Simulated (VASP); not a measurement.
# As2Ru (I4/mcm) in VASP: a series of runs

The runs below take As2Ru through single point, with r2SCAN.

Everything below comes from runs of VASP 6.6.1. Logs are shortened: lines on timing, memory, paths and dates and some standing lists are left out, and cuts for length are marked.

### Step 1. The cell of the first run

It takes space group I4/mcm (No. 140, tetragonal). The conventional cell has a = 5.816 Å, b = 5.816 Å, c = 5.713 Å, α = 90.00°, β = 90.00°, γ = 90.00°. Within 3.4 Å of As (site symmetry m2m) lie 11 As at 2.55 to 3.38 Å and 4 Ru at 2.62 Å. Within 3.5 Å of Ru (site symmetry 422) lie 8 As at 2.62 Å and 2 Ru at 2.86 Å.

### Step 2. Single point, r2SCAN

POSCAR

```
As2Ru
1.0
   -2.9078622728      2.9078622728      2.8566923519
    2.9078622728     -2.9078622728      2.8566923519
    2.9078622728      2.9078622728     -2.8566923519
As Ru
4 2
Direct
    0.6552151322      0.1552151322      0.8104302645
    0.1552151322      0.3447848678      0.5000000000
    0.3447848678      0.8447848678      0.1895697355
    0.8447848678      0.6552151322      0.5000000000
    0.2500000000      0.2500000000      0.0000000000
    0.7500000000      0.7500000000      0.0000000000
```

INCAR.step1

```
ALGO     = Normal         # electronic algorithm
EDIFF    = 1E-4           # SCF threshold, eV
ENCUT    = 520            # plane-wave cutoff, eV
GGA      = PE             # functional
ISMEAR   = -5             # smearing method
LASPH    = T              # aspherical terms in the spheres
LCHARG   = F              # write CHGCAR
LREAL    = F              # projectors in reciprocal space
LWAVE    = T              # write WAVECAR
NBANDS   = 33             # bands
NELM     = 60             # most SCF steps
PREC     = Accurate       # precision mode
SIGMA    = 0.1            # smearing width, eV
```

INCAR.step2

```
ALGO     = Normal         # electronic algorithm
EDIFF    = 1E-6           # SCF threshold, eV
ENCUT    = 520            # plane-wave cutoff, eV
ISIF     = 2              # what is computed and relaxed
ISMEAR   = -5             # smearing method
ISTART   = 1            
LASPH    = T              # aspherical terms in the spheres
LCHARG   = F              # write CHGCAR
LMIXTAU  = T            
LREAL    = F              # projectors in reciprocal space
LWAVE    = F              # write WAVECAR
METAGGA  = R2SCAN         # meta-GGA
NBANDS   = 33             # bands
NELM     = 60             # most SCF steps
PREC     = Accurate       # precision mode
SIGMA    = 0.1            # smearing width, eV
```

KPOINTS

```
k-points
0
Gamma
  5 5 5
```

Potentials or basis: VASP PAW PBE potentials, release 64 (As, Ru_pv).

Command:

```bash
> cat potpaw_PBE.64/As/POTCAR potpaw_PBE.64/Ru_pv/POTCAR > POTCAR
> cp INCAR.step1 INCAR
> mpirun -np 1 vasp_std > vasp.out
> cp INCAR.step2 INCAR
> mpirun -np 1 vasp_std > vasp.out
```

OUTCAR:

```text
EDIFF = 1E-6
   ENCUT = 520
   ISIF = 2
   ISMEAR = -5
   ISTART = 1
   LASPH = T
   LREAL = F
   METAGGA = R2SCAN
   NELM = 60
   PREC = Accurate

 ion  position               nearest neighbor table
   1  0.655  0.155  0.810-   3 2.55   6 2.62   5 2.62   6 2.62   5 2.62
   2  0.155  0.345  0.500-   4 2.55   6 2.62   5 2.62   5 2.62   6 2.62
   3  0.345  0.845  0.190-   1 2.55   5 2.62   6 2.62   5 2.62   6 2.62
   4  0.845  0.655  0.500-   2 2.55   5 2.62   6 2.62   6 2.62   5 2.62
   5  0.250  0.250  0.000-   1 2.62   3 2.62   2 2.62   4 2.62   2 2.62   4 2.62   3 2.62   1 2.62
                             6 2.86   6 2.86
   6  0.750  0.750  0.000-   1 2.62   3 2.62   2 2.62   4 2.62   4 2.62   2 2.62   1 2.62   3 2.62
                             5 2.86   5 2.86

  LATTYP: Found a body centered tetragonal cell.
 ALAT       =     5.8157245456
 C/A-ratio  =     0.9824029077

  Lattice vectors:

 A1 = (  -2.9078622728,   2.9078622728,   2.8566923519)
 A2 = (   2.9078622728,  -2.9078622728,   2.8566923519)
 A3 = (   2.9078622728,   2.9078622728,  -2.8566923519)

Analysis of symmetry for initial positions (statically):
=====================================================================
 Subroutine PRICEL returns:
 Original cell was already a primitive cell.

 Routine SETGRP: Setting up the symmetry group for a
 body centered tetragonal supercell.

 Subroutine GETGRP returns: Found 16 space group operations
 (whereof  8 operations were pure point group operations)
 out of a pool of 16 trial point group operations.

The static configuration has the point symmetry C_4h.
 The point group associated with its full space group is D_4h.

Analysis of symmetry for dynamics (positions and initial velocities):
=====================================================================
 Subroutine PRICEL returns:
 Original cell was already a primitive cell.

 Routine SETGRP: Setting up the symmetry group for a
 body centered tetragonal supercell.

 Subroutine GETGRP returns: Found 16 space group operations
 (whereof  8 operations were pure point group operations)
 out of a pool of 16 trial point group operations.

The dynamic configuration has the point symmetry C_4h.
 The point group associated with its full space group is D_4h.

 Subroutine INISYM returns: Found 16 space group operations
 (whereof  8 operations are pure point group operations),
 and found     1 'primitive' translations

----------------------------------------------------------------------------------------

                                     Primitive cell

  volume of cell :      96.6209

  direct lattice vectors                    reciprocal lattice vectors
    -2.907862273  2.907862273  2.856692352     0.000000000  0.171947621  0.175027598
     2.907862273 -2.907862273  2.856692352     0.171947621  0.000000000  0.175027598
     2.907862273  2.907862273 -2.856692352     0.171947621  0.171947621  0.000000000

  length of vectors
     5.007196540  5.007196540  5.007196540     0.245358196  0.245358196  0.243170658

  position of ions in fractional coordinates (direct lattice)
     0.655215132  0.155215132  0.810430264
     0.155215132  0.344784868  0.500000000
     0.344784868  0.844784868  0.189569736
     0.844784868  0.655215132  0.500000000
     0.250000000  0.250000000  0.000000000
     0.750000000  0.750000000  0.000000000

  ion indices of the primitive-cell ions
   primitive index   ion index
                 1           1
                 2           2
                 3           3
                 4           4
                 5           5
                 6           6

----------------------------------------------------------------------------------------

 KPOINTS: k-points

Automatic generation of k-mesh.
 Grid dimensions read from file:
 generate k-points for:    5    5    5

 Generating k-lattice:

  Cartesian coordinates                     Fractional coordinates (reciprocal lattice)
     0.000000000  0.034389524  0.035005520     0.200000000 -0.000000000  0.000000000
     0.034389524  0.000000000  0.035005520    -0.000000000  0.200000000  0.000000000
     0.034389524  0.034389524  0.000000000     0.000000000  0.000000000  0.200000000

  Length of vectors
     0.049071639  0.049071639  0.048634132

  Shift w.r.t. Gamma in fractional coordinates (k-lattice)
     0.000000000  0.000000000  0.000000000

 TETIRR: Found    261 inequivalent tetrahedra from      750

 Subroutine IBZKPT returns following result:
 ===========================================

 Found     18 irreducible k-points:

 Following reciprocal coordinates:
            Coordinates               Weight
  0.000000  0.000000  0.000000      1.000000
  0.200000  0.000000 -0.000000      8.000000
  0.400000  0.000000  0.000000      8.000000
  0.200000  0.200000  0.000000      8.000000
  0.400000  0.200000  0.000000     16.000000
 -0.400000  0.200000 -0.000000     16.000000
[... 10 lines left out ...]
 -0.400000  0.400000  0.400000      4.000000
 -0.400000 -0.400000  0.400000      2.000000
   k-points           NKPTS =     18   k-points in BZ     NKDIM =     18   number of bands    NBANDS=     33
   number of dos      NEDOS =    301   number of ions     NIONS =      6
   total plane-waves  NPLWV =  64000
   dimension x,y,z NGX =    40 NGY =   40 NGZ =   40
   dimension x,y,z NGXF=    80 NGYF=   80 NGZF=   80
   ions per type =               4   2
   NGX,Y,Z   is equivalent  to a cutoff of  13.28, 13.28, 13.28 a.u.
   NGXF,Y,Z  is equivalent  to a cutoff of  26.56, 26.56, 26.56 a.u.
 SYSTEM =  unknown system
   PREC   = accura    normal or accurate (medium, high low for compatibility)
   ISTART =      1    job   : 0-new  1-cont  2-samecut
   ICHARG =      0    charge: 1-file 2-atom 10-const
   ISPIN  =      1    spin polarized calculation?
   LNONCOLLINEAR =      F non collinear calculations
   LSORBIT =      F    spin-orbit coupling
   LASPH  =      T    aspherical Exc in radial PAW
   ENCUT  =  520.0 eV  38.22 Ry    6.18 a.u.   9.31  9.31  9.31*2*pi/ulx,y,z
   NELM   =     60;   NELMIN=  2; NELMDL=  0     # of ELM steps
   EDIFF  = 0.1E-05   stopping-criterion for ELM
   LREAL  =      F    real-space projection
   EDIFFG = 0.1E-04   stopping-criterion for IOM
   NSW    =      0    number of steps for IOM
   IBRION =     -1    ionic relax: 0-MD 1-quasi-New 2-CG
   NFREE  =      0    steps in history (QN), initial steepest desc. (CG)
   ISIF   =      2    stress and relaxation
   ISYM   =      2    0-nonsym 1-usesym 2-fastsym
   POTIM  = 0.5000    time-step for ionic-motion
   TEBEG  =    0.0;   TEEND  =   0.0 temperature during run
   PSTRESS=    0.0 pullay stress
   NELECT =      48.0000    total number of electrons
   NUPDOWN=      -1.0000    fix difference up-down
   EMIN   =  10.00;   EMAX   =-10.00  energy-range for DOS
   EFERMI =   0.00;   METHOD = LEGACY
   ISMEAR =    -5;   SIGMA  =   0.10  broadening in eV -4-tet -1-fermi 0-gaus
   EFERMI_NEDOS =   21; number of points for ismear=-14 and -15
   IALGO  =     38    algorithm
   IMIX   =      4    mixing-type and parameters
     AMIX     =   0.40;   BMIX     =  1.00
     AMIX_MAG =   1.60;   BMIX_MAG =  1.00
  volume/ion in A,a.u.               =      16.10       108.67
  Fermi-wavevector in a.u.,A,eV,Ry     =   1.296577  2.450175 22.872904  1.681111
  Thomas-Fermi vector in A             =   2.428024
   LORBIT       =      0    0 simple, 1 ext, 2 COOP (PROOUT), +10 PAW based schemes
   METAGGA = R2SCAN    functional components
   LHFCALC =     F    Hartree Fock is set to
   AEXX    =    0.0000 exact exchange contribution
   IVDW    =     0    specifies the selected vdW correction
   LEPSILON=     F    determine dielectric tensor
   LRPA    =     F    only Hartree local field effects (RPA)
 non-spin polarized calculation
 Fermi weights with tetrahedron method with Bloechl corrections
  energy-cutoff  :      520.00
  volume of cell :       96.62
 maximum number of plane-waves:      2619
 NGX is ok and might be reduce to    40
   NGX = 19   NGY = 19   NGZ = 19

 number of electron      47.9999998 magnetization

 Free energy of the ion-electron system (eV)
  ---------------------------------------------------
  ext. energy  EPLUGINS =         0.00000000
  ---------------------------------------------------
  free energy    TOTEN  =      -109.77972253 eV

  energy without entropy =     -109.77972253  energy(sigma->0) =     -109.77972253

 E-fermi :   9.0876     XC(G=0): -12.6571

 val. band max:        9.0838132781   @ k =   0.4000   0.2000   0.0000
 cond. band min:       8.9986153261   @ k =  -0.2000   0.2000   0.2000
 fundamental gap:     -0.0851979520
 Fermi energy:         9.0875938053

 k-point     1 :       0.0000    0.0000    0.0000
  band No.  band energies     occupation
      1     -35.2740      2.00000
      2     -35.1089      2.00000
      3     -35.1089      2.00000
      4     -35.0750      2.00000
      5     -35.0750      2.00000
      6     -34.9317      2.00000
[... 25 lines left out ...]
     32      13.5120      0.00000
     33      14.0368      0.00000

 k-point     2 :       0.2000    0.0000   -0.0000
  band No.  band energies     occupation
      1     -35.2420      2.00000
      2     -35.1059      2.00000
      3     -35.1058      2.00000
      4     -35.0784      2.00000
      5     -35.0784      2.00000
      6     -34.9651      2.00000
[... 25 lines left out ...]
     32      13.6957      0.00000
     33      14.4165      0.00000

 k-point     3 :       0.4000    0.0000    0.0000
  band No.  band energies     occupation
      1     -35.1576      2.00000
      2     -35.0976      2.00000
      3     -35.0976      2.00000
      4     -35.0872      2.00000
      5     -35.0871      2.00000
      6     -35.0518      2.00000
[... 25 lines left out ...]
     32      12.7559      0.00000
     33      16.0457      0.00000

 k-point     4 :       0.2000    0.2000    0.0000
  band No.  band energies     occupation
      1     -35.1572      2.00000
      2     -35.0978      2.00000
      3     -35.0948      2.00000
      4     -35.0898      2.00000
      5     -35.0869      2.00000
      6     -35.0522      2.00000
[... 25 lines left out ...]
     32      13.8365      0.00000
     33      15.3759      0.00000

 k-point     5 :       0.4000    0.2000    0.0000
  band No.  band energies     occupation
      1     -35.1582      2.00000
      2     -35.1021      2.00000
      3     -35.0973      2.00000
      4     -35.0875      2.00000
      5     -35.0828      2.00000
      6     -35.0513      2.00000
[... 388 lines left out ...]
 k-point    16 :      -0.2000   -0.2000    0.2000
  band No.  band energies     occupation
      1     -35.1568      2.00000
      2     -35.0950      2.00000
      3     -35.0950      2.00000
      4     -35.0895      2.00000
      5     -35.0895      2.00000
      6     -35.0525      2.00000
[... 25 lines left out ...]
     32      13.7738      0.00000
     33      15.5551      0.00000

 k-point    17 :      -0.4000    0.4000    0.4000
  band No.  band energies     occupation
      1     -35.2762      2.00000
      2     -35.1162      2.00000
      3     -35.1161      2.00000
      4     -35.0691      2.00000
      5     -35.0691      2.00000
      6     -34.9303      2.00000
[... 25 lines left out ...]
     32      13.4906      0.00000
     33      16.5429      0.00000

 k-point    18 :      -0.4000   -0.4000    0.4000
  band No.  band energies     occupation
      1     -35.2442      2.00000
      2     -35.1129      2.00000
      3     -35.1129      2.00000
      4     -35.0724      2.00000
      5     -35.0724      2.00000
      6     -34.9636      2.00000
[... 25 lines left out ...]
     32      13.6015      0.00000
     33      16.3614      0.00000

------------------------ aborting loop because EDIFF is reached ----------------------------------------

  FORCE on cell =-STRESS in cart. coord.  units (eV):
  Direction    XX          YY          ZZ          XY          YZ          ZX
  --------------------------------------------------------------------------------------
  -------------------------------------------------------------------------------------
  Total        0.0620575      0.0620575      0.2489398      0.0000000     -0.0000000      0.0000000
  in kB        1.0290440      1.0290440      4.1279443      0.0000000     -0.0000000      0.0000000
  external PRESSURE =       2.0620107 kB  Pullay stress =       0.0000000 kB

 VOLUME and BASIS-vectors are now :
 -----------------------------------------------------------------------------
  energy-cutoff  :      520.00
  volume of cell :       96.62
      direct lattice vectors                 reciprocal lattice vectors
    -2.907862273  2.907862273  2.856692352     0.000000000  0.171947621  0.175027598
     2.907862273 -2.907862273  2.856692352     0.171947621  0.000000000  0.175027598
     2.907862273  2.907862273 -2.856692352     0.171947621  0.171947621  0.000000000

 POSITION                                       TOTAL-FORCE (eV/Angst)
 -----------------------------------------------------------------------------------
      0.90269      3.81055     -0.00000        -0.003435     -0.003435     -0.000000
      2.00517      0.90269      0.00000         0.003435     -0.003435     -0.000000
      2.00517     -0.90269      2.85669         0.003435      0.003435      0.000000
      0.90269      2.00517      2.85669        -0.003435      0.003435     -0.000000
      0.00000      0.00000      1.42835         0.000000     -0.000000     -0.000000
      0.00000      0.00000      4.28504        -0.000000     -0.000000     -0.000000
 -----------------------------------------------------------------------------------
    total drift:                               -0.000000     -0.000000      0.000000

  FREE ENERGIE OF THE ION-ELECTRON SYSTEM (eV)
  ---------------------------------------------------
  free  energy   TOTEN  =      -109.7797225275 eV

  energy  without entropy=     -109.7797225275  energy(sigma->0) =     -109.77972253
```

Run time: 2.7 min. Hardware: 1 thread of Intel Xeon Platinum 8488C (Sapphire Rapids), shared host; peak memory 0.27 GiB.

What came out:

```
Free energy            : -109.7797 eV
Pressure               : 0.2 GPa
Largest force          : 0.005 eV/Å
Band gap on the k mesh : zero (band 24 reaches 9.69 eV, above the bottom of band 25 at 8.45 eV)
```

Forces in eV/Å, atoms in the order of the input:
```
As  -0.003 -0.003  0.000
As   0.003 -0.003  0.000
As   0.003  0.003  0.000
As  -0.003  0.003  0.000
Ru   0.000  0.000  0.000
Ru   0.000  0.000  0.000
```

Stress tensor (GPa, compression positive):
```
0.10 0.00 0.00
0.00 0.10 0.00
0.00 0.00 0.41
```

Caveat: the PAW data sets were made with another functional, which shifts forces and pressure a little; tetrahedron occupations give inexact forces and stress in metals.

### Step 3. Single point, r2SCAN

POSCAR

```
As2Ru
1.0
   -2.9038179518      2.9038179518      2.8627148059
    2.9038179518     -2.9038179518      2.8627148059
    2.9038179518      2.9038179518     -2.8627148059
As Ru
4 2
Direct
    0.6551775786      0.1551775786      0.8103551573
    0.1551775786      0.3448224214      0.5000000000
    0.3448224214      0.8448224214      0.1896448427
    0.8448224214      0.6551775786      0.5000000000
    0.2500000000      0.2500000000      0.0000000000
    0.7500000000      0.7500000000      0.0000000000
```

INCAR.step1

```
SYSTEM = As2Ru
  PREC = Accurate
  ENCUT = 520
  ISMEAR = -5
  SIGMA = 0.1
  LREAL = .FALSE.
  LASPH = .TRUE.
  NELM = 80
  NBANDS = 33
  GGA = PE
  ALGO = Normal
  EDIFF = 1E-4
  LWAVE = .TRUE.
  LCHARG = .FALSE.
```

INCAR.step2

```
SYSTEM = As2Ru
  PREC = Accurate
  ENCUT = 520
  EDIFF = 1E-6
  ISMEAR = -5
  SIGMA = 0.1
  LREAL = .FALSE.
  LASPH = .TRUE.
  NELM = 80
  ALGO = Normal
  ISIF = 2
  LWAVE = .FALSE.
  LCHARG = .FALSE.
  METAGGA = R2SCAN
  LMIXTAU = .TRUE.
  NBANDS = 33
  ISTART = 1
```

KPOINTS

```
Automatic mesh
0
Gamma
  5 5 5
  0.5 0.5 0.5
```

Potentials or basis: VASP PAW PBE potentials, release 64 (As, Ru_pv).

Command:

```bash
> cat potpaw_PBE.64/As/POTCAR potpaw_PBE.64/Ru_pv/POTCAR > POTCAR
> cp INCAR.step1 INCAR
> mpirun -np 1 vasp_std > vasp.out
> cp INCAR.step2 INCAR
> mpirun -np 1 vasp_std > vasp.out
```

Run time: 2.7 min. Hardware: 1 thread of Intel Xeon Platinum 8488C (Sapphire Rapids), shared host; peak memory 0.27 GiB.

The run converged. Its results:

```yaml
Free_energy: -109.7549 eV
Pressure: 0.2 GPa
Band_gap_on_the_k_mesh: zero (band 24 reaches 10.18 eV, above the bottom of band 25 at 8.42 eV)
```

Stress tensor (GPa, compression positive):
```
0.18 0.00 0.00
0.00 0.18 0.00
0.00 0.00 0.28
```

Levels at points of the mesh, in eV from the Fermi level:
| k point | band 20 | band 21 | band 22 | band 23 | band 24 | band 25 | band 26 | band 27 | band 28 | band 29 |
| --- | --- | --- | --- | --- | --- | --- | --- | --- | --- | --- |
| (0.50, 0.50, 0.50) | -2.03 | -2.00 | -1.82 | -1.41 | 1.05 | 1.62 | 1.62 | 1.62 | 1.62 | 3.35 |

Caveat: the PAW data sets were made with another functional, which shifts forces and pressure a little; tetrahedron occupations give inexact forces and stress in metals.
